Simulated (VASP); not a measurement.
Level of theory: PBE GGA, VASP's PBE PAW potentials (set 64) (plane waves; VASP).

A VASP calculation is set up with these files.

### KPOINTS
```
Automatic mesh
0
Gamma
4 4 4
0 0 0
```

**INCAR**
```
SYSTEM = Al3In5As8
PREC = Accurate
ENCUT = 400
EDIFF = 1E-6
NELM = 100
ALGO = Normal
LREAL = Auto
LASPH = .TRUE.
ISMEAR = 0
SIGMA = 0.05
GGA = PE
LMAXMIX = 4
LWAVE = .TRUE.
LCHARG = .FALSE.
```

POSCAR:
```
Al3In5As8
1
   -0.0011499453     6.0137301003     6.0137301003
    6.0125801551    -0.0000000000     6.0125801551
    6.0125801551     6.0125801551    -0.0000000000
Al As In
3 8 5
Direct
  0.0002471345   0.0001242306   0.9998143174
  0.0002471345   0.4998143174   0.9998143174
  0.0002471345   0.4998143174   0.5001242306
  0.1142088179   0.1357351390   0.1143209042
  0.1142088179   0.1357351390   0.6357351390
  0.1097571518   0.6300809494   0.1300809494
  0.1142088179   0.6143209042   0.6357351390
  0.6417465819   0.1193355226   0.1194589478
  0.6247425563   0.1250858145   0.6250858145
  0.6417465819   0.6194589478   0.1194589478
  0.6417465819   0.6194589478   0.6193355226
  0.0016367286   0.9994544238   0.4994544238
  0.4987669070   0.9998998825   0.0014333280
  0.4987669070   0.9998998825   0.4998998825
  0.4989552397   0.5003482534   0.0003482534
  0.4987669070   0.5014333280   0.4998998825
```

POTCAR, in this order: Al As In_d (PBE.64 set). Program: vasp_std.

The run wrote:

OUTCAR:
```
 ion  position               nearest neighbor table
   1  0.000  0.000  1.000-   8 2.49   5 2.53   4 2.53   6 2.57
   2  0.000  0.500  1.000-  10 2.49   7 2.53   4 2.53   6 2.57
   3  0.000  0.500  0.500-  11 2.49   5 2.53   7 2.53   6 2.57
   4  0.114  0.136  0.114-   2 2.53   1 2.53  13 2.67  12 2.68
   5  0.114  0.136  0.636-   1 2.53   3 2.53  14 2.67  12 2.68
   6  0.110  0.630  0.130-   1 2.57   3 2.57   2 2.57  15 2.70
   7  0.114  0.614  0.636-   2 2.53   3 2.53  16 2.67  12 2.68
   8  0.642  0.119  0.119-   1 2.49  14 2.64  13 2.64  15 2.65
   9  0.625  0.125  0.625-  14 2.61  13 2.61  16 2.61  12 2.62
  10  0.642  0.619  0.119-   2 2.49  13 2.64  16 2.64  15 2.65
  11  0.642  0.619  0.619-   3 2.49  14 2.64  16 2.64  15 2.65
  12  0.002  0.999  0.499-   9 2.62   7 2.68   4 2.68   5 2.68
  13  0.499  1.000  0.001-   9 2.61  10 2.64   8 2.64   4 2.67
  14  0.499  1.000  0.500-   9 2.61   8 2.64  11 2.64   5 2.67
  15  0.499  0.500  0.000-   8 2.65  11 2.65  10 2.65   6 2.70
  16  0.499  0.501  0.500-   9 2.61  10 2.64  11 2.64   7 2.67
  LATTYP: Found a trigonal (rhomboedric) cell.
 ALAT       =     8.5046987461
 COS(alpha) =     0.5001912108
 Subroutine PRICEL returns:
 Original cell was already a primitive cell.
 Subroutine GETGRP returns: Found  6 space group operations
The static configuration has the point symmetry C_1h.
 The point group associated with its full space group is C_3v.
The dynamic configuration has the point symmetry C_1h.
 Subroutine INISYM returns: Found  6 space group operations
 Subroutine IBZKPT returns following result:
 Found     13 irreducible k-points:

 Following reciprocal coordinates:
            Coordinates               Weight
  0.000000  0.000000  0.000000      1.000000
  0.250000  0.000000  0.000000      2.000000
  0.500000  0.000000  0.000000      1.000000
  0.000000  0.250000  0.000000      6.000000
  0.250000  0.250000  0.000000      6.000000
  0.500000  0.250000  0.000000      6.000000
 -0.250000  0.250000  0.000000      6.000000
  0.000000  0.500000  0.000000      3.000000
  0.250000  0.500000  0.000000      6.000000
  0.500000  0.500000  0.000000      3.000000
  0.000000  0.500000  0.250000     12.000000
  0.250000  0.500000  0.250000      6.000000
 -0.250000  0.500000  0.250000      6.000000
   k-points           NKPTS =     13   k-points in BZ     NKDIM =     13   number of bands    NBANDS=     68
   number of dos      NEDOS =    301   number of ions     NIONS =     16
   total plane-waves  NPLWV = 175616
   dimension x,y,z NGX =    56 NGY =   56 NGZ =   56
   dimension x,y,z NGXF=   112 NGYF=  112 NGZF=  112
   ions per type =               3   8   5
   PREC   = accura    normal or accurate (medium, high low for compatibility)
   ISTART =      0    job   : 0-new  1-cont  2-samecut
   ICHARG =      2    charge: 1-file 2-atom 10-const
   ISPIN  =      1    spin polarized calculation?
   LNONCOLLINEAR =      F non collinear calculations
   LSORBIT =      F    spin-orbit coupling
   INIWAV =      1    electr: 0-lowe 1-rand  2-diag
   ENCUT  =  400.0 eV  29.40 Ry    5.42 a.u.  13.87 13.87 13.87*2*pi/ulx,y,z
   NELM   =    100;   NELMIN=  2; NELMDL= -5     # of ELM steps
   EDIFF  = 0.1E-05   stopping-criterion for ELM
   LREAL  =      T    real-space projection
   NLSPLINE    = F    spline interpolate recip. space projectors
   LMAXMIX     =    4 max onsite mixed and CHGCAR
   VOSKOWN=      0    Vosko Wilk Nusair interpolation
   EDIFFG = 0.1E-04   stopping-criterion for IOM
   NSW    =      0    number of steps for IOM
   NBLOCK =      1;   KBLOCK =      1    inner block; outer block
   IBRION =     -1    ionic relax: 0-MD 1-quasi-New 2-CG
   NFREE  =      0    steps in history (QN), initial steepest desc. (CG)
   ISIF   =      2    stress and relaxation
   ISYM   =      2    0-nonsym 1-usesym 2-fastsym
   TEIN   =    0.0    initial temperature
   TEBEG  =    0.0;   TEEND  =   0.0 temperature during run
   SMASS  =  -3.00    Nose mass-parameter (am)
...
```

**OSZICAR**
```
       N       E                     dE             d eps       ncg     rms          rms(c)
DAV:   1     0.923267805688E+03    0.92327E+03   -0.41015E+04  1768   0.139E+03
DAV:   2     0.729469145224E+02   -0.85032E+03   -0.82248E+03  1816   0.371E+02
DAV:   3    -0.600170981265E+02   -0.13296E+03   -0.12903E+03  2132   0.168E+02
DAV:   4    -0.680314427193E+02   -0.80143E+01   -0.79383E+01  2104   0.415E+01
DAV:   5    -0.683851538566E+02   -0.35371E+00   -0.35262E+00  2420   0.843E+00    0.120E+01
DAV:   6    -0.665200570136E+02    0.18651E+01   -0.38684E+00  2368   0.146E+01    0.644E+00
DAV:   7    -0.663673663244E+02    0.15269E+00   -0.20531E+00  2660   0.495E+00    0.193E+00
DAV:   8    -0.663610491353E+02    0.63172E-02   -0.20952E-01  2512   0.312E+00    0.134E+00
DAV:   9    -0.663666459640E+02   -0.55968E-02   -0.26040E-02  2444   0.133E+00    0.409E-01
DAV:  10    -0.663678070468E+02   -0.11611E-02   -0.84821E-03  2360   0.708E-01    0.126E-01
DAV:  11    -0.663683247177E+02   -0.51767E-03   -0.12380E-03  2248   0.143E-01    0.651E-02
DAV:  12    -0.663684103007E+02   -0.85583E-04   -0.17761E-04  2456   0.735E-02    0.163E-02
DAV:  13    -0.663684135662E+02   -0.32654E-05   -0.15918E-05  2092   0.226E-02    0.101E-02
DAV:  14    -0.663684145271E+02   -0.96097E-06   -0.85258E-06  1620   0.923E-03
   1 F= -.66368415E+02 E0= -.66368372E+02  d E =-.841912E-04
```

### OUTCAR
```
------------------------ aborting loop because EDIFF is reached ----------------------------------------
  FORCE on cell =-STRESS in cart. coord.  units (eV):
  Direction    XX          YY          ZZ          XY          YZ          ZX
  --------------------------------------------------------------------------------------
  Total       -0.0901937     -0.0901937     -0.0901937     -0.0275364      0.0275364     -0.0275364
  in kB       -0.3323145     -0.3323145     -0.3323145     -0.1014565      0.1014565     -0.1014565
  external PRESSURE =      -0.3323145 kB  Pullay stress =       0.0000000 kB
  volume of cell :      434.85
      direct lattice vectors                 reciprocal lattice vectors
    -0.001149945  6.013730100  6.013730100    -0.083135124  0.083135124  0.083135124
     6.012580155  0.000000000  6.012580155     0.083151024 -0.083151024  0.083166925
     6.012580155  6.012580155  0.000000000     0.083151024  0.083166925 -0.083151024
 POSITION                                       TOTAL-FORCE (eV/Angst)
 -----------------------------------------------------------------------------------
      6.01221      6.01295      0.00223        -0.005969      0.005969     -0.000602
      9.01664      6.01295      3.00666         0.000602      0.005969      0.005969
      6.01221      3.00852      3.00666        -0.005969     -0.000602      0.005969
      1.50335      1.37418      1.50294         0.003335      0.017999     -0.003335
      4.63840      4.50923      1.50294        -0.017999     -0.003335     -0.003335
      4.57041      1.44217      4.44846         0.000363     -0.000363     -0.000363
      7.51593      4.50923      4.38047         0.003335     -0.003335      0.017999
      1.43503      4.57755      4.57681         0.000915     -0.000915      0.004529
      4.50975      7.51541      4.50912         0.001577     -0.001577     -0.001577
      4.44207      4.57755      7.58384        -0.004529     -0.000915     -0.000915
      7.44761      7.58310      7.58384         0.000915      0.004529     -0.000915
      9.01231      3.01285      6.01914        -0.006771      0.006771      0.006771
      6.02002      3.00807      9.01143         0.012572      0.001442     -0.012572
      9.01709      6.00514      9.01143        -0.001442     -0.012572     -0.012572
      3.00990      3.00268      6.00897         0.006494     -0.006494     -0.006494
      6.02002      6.00514      6.01436         0.012572     -0.012572      0.001442
 -----------------------------------------------------------------------------------
    total drift:                               -0.039670      0.039671      0.039670
  FREE ENERGIE OF THE ION-ELECTRON SYSTEM (eV)
  ---------------------------------------------------
  free  energy   TOTEN  =       -66.3684145271 eV

  energy  without entropy=      -66.3683303360  energy(sigma->0) =      -66.36837243
```
(Selected blocks of OUTCAR.)

File OUTCAR:
```
 val. band max:        3.8812219303   @ k =   0.0000   0.0000   0.0000

 cond. band min:       4.0451619944   @ k =   0.0000   0.0000   0.0000


 Fermi energy:         3.9678013688

 k-point     1 :       0.0000    0.0000    0.0000
  band No.  band energies     occupation
      1     -10.4953      2.00000
      2     -10.4388      2.00000
      3     -10.4388      2.00000
      4     -10.3746      2.00000
      5     -10.3740      2.00000
      6     -10.3740      2.00000
      7     -10.3172      2.00000
      8     -10.3139      2.00000
      9     -10.3139      2.00000
     10     -10.3022      2.00000
     11     -10.2855      2.00000
     12     -10.2855      2.00000
     13     -10.2680      2.00000
     14     -10.2680      2.00000
     15     -10.2620      2.00000
     16     -10.2518      2.00000
     17     -10.2518      2.00000
     18     -10.2298      2.00000
     19     -10.2298      2.00000
     20     -10.2155      2.00000
     21     -10.2122      2.00000
     22     -10.2122      2.00000
     23     -10.1936      2.00000
     24     -10.1867      2.00000
     25     -10.1867      2.00000
     26      -7.7323      2.00000
     27      -6.4818      2.00000
     28      -6.4211      2.00000
     29      -6.4211      2.00000
     30      -6.4209      2.00000
     31      -5.9291      2.00000
     32      -5.9291      2.00000
     33      -5.8662      2.00000
     34      -1.7016      2.00000
     35      -1.6990      2.00000
     36      -1.6990      2.00000
     37      -1.6689      2.00000
     38      -1.6181      2.00000
     39      -1.5485      2.00000
     40      -1.5485      2.00000
     41       1.5856      2.00000
     42       1.6329      2.00000
     43       1.6329      2.00000
     44       1.6930      2.00000
     45       1.6930      2.00000
     46       1.7416      2.00000
     47       2.7980      2.00000
     48       2.7980      2.00000
     49       2.8595      2.00000
     50       2.8595      2.00000
     51       2.9476      2.00000
...
```

Unless said otherwise, spin-orbit coupling is left out, though it shifts the bands of the heavy elements here.
